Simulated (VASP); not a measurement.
Write the native input for VASP 6.6.1 that does the following.

* Task: relaxation of the atoms
* Functional: LDA
* Potentials or basis: VASP PAW LDA potentials, release 64 (Ti_sv, O, Sr_sv, Rh_pv)
* Cutoff: 520 eV
* k mesh: 9 × 9 × 1
* Occupations: methfessel-paxton, width 0.1 eV
* Spin: no spin polarisation
* Dipole correction: yes
* Further INCAR settings: ALGO = Normal; EDIFF = 1e-07; IBRION = 2; EDIFFG = -0.02; NSW = 90

The structure of Sr2Ti3Rh8O8 (an interface model) lies in POSCAR:

```
Sr2Ti3Rh8O8
1.0
    3.8601100000      0.0000000000      0.0000000000
    0.0000000000      3.8601100000      0.0000000000
    0.0000000000      0.0000000000     27.3476830600
Ti O Sr Rh
3 8 2 8
Direct
    0.5000000000      0.5000000000      0.2193970100
    0.5000000000      0.5000000000      0.3605464500
    0.5000000000      0.5000000000      0.5016958800
    0.0000000000      0.5000000000      0.2193970100
    0.5000000000      0.0000000000      0.2193970100
    0.5000000000      0.5000000000      0.2899717300
    0.0000000000      0.5000000000      0.3605464500
    0.5000000000      0.0000000000      0.3605464500
    0.5000000000      0.5000000000      0.4311211700
    0.0000000000      0.5000000000      0.5016958800
    0.5000000000      0.0000000000      0.5016958800
    0.0000000000      0.0000000000      0.2899717300
    0.0000000000      0.0000000000      0.4311211700
    0.5000000000      0.0000000000      0.5821414500
    0.0000000000      0.5000000000      0.5821414500
    0.0000000000      1.0000000000      0.6482940900
    0.5000000000      0.5000000000      0.6482940900
    0.5000000000      1.0000000000      0.7144503500
    0.0000000000      0.5000000000      0.7144503500
    1.0000000000      1.0000000000      0.7806029900
    0.5000000000      0.5000000000      0.7806029900
```

The cell was built by a generator and needn't be a form met in nature.

One way to write it, as run:

INCAR

```
PREC     = Accurate       # precision mode
ENCUT    = 520            # plane-wave cutoff, eV
EDIFF    = 1E-7           # SCF threshold, eV
ISMEAR   = 1              # smearing method
SIGMA    = 0.1            # smearing width, eV
LREAL    = False          # projectors in reciprocal space
LASPH    = True           # aspherical terms in the spheres
NELM     = 120            # most SCF steps
ALGO     = Normal         # electronic algorithm
ISIF     = 2              # what is computed and relaxed
LWAVE    = False          # write WAVECAR
LCHARG   = False          # write CHGCAR
LDIPOL   = True         
IDIPOL   = 3            
DIPOL    = 0.5 0.5 0.483
GGA      = CA             # functional
IBRION   = 2              # ionic algorithm
NSW      = 90             # ionic steps
EDIFFG   = -0.02          # ionic threshold
KPAR     = 8
```

KPOINTS

```
regular mesh
0
Gamma
  9 9 1
```

Potentials or basis: VASP PAW LDA potentials, release 64 (Ti_sv, O, Sr_sv, Rh_pv).

The run is started by

```sh
$ cat potpaw_LDA.64/Ti_sv/POTCAR potpaw_LDA.64/O/POTCAR potpaw_LDA.64/Sr_sv/POTCAR potpaw_LDA.64/Rh_pv/POTCAR > POTCAR
$ mpirun -np 8 vasp_std > vasp.out
```

Results of the run:

* Energy gained by relaxing: 23.2 meV/atom
* Ionic steps: 31
* Largest force after relaxing: 0.013 eV/Å
* Band gap on the k mesh: none (metal or under the smearing width)

Caveat: semilocal functionals often make such compounds metallic where correlation or magnetic order opens a gap, which also shifts bond lengths.

Run time: 100 min on 8 MPI ranks on Intel(R) Xeon(R) 6975P-C (Granite Rapids), with other jobs on the host, peak memory 0.83 GiB a rank.
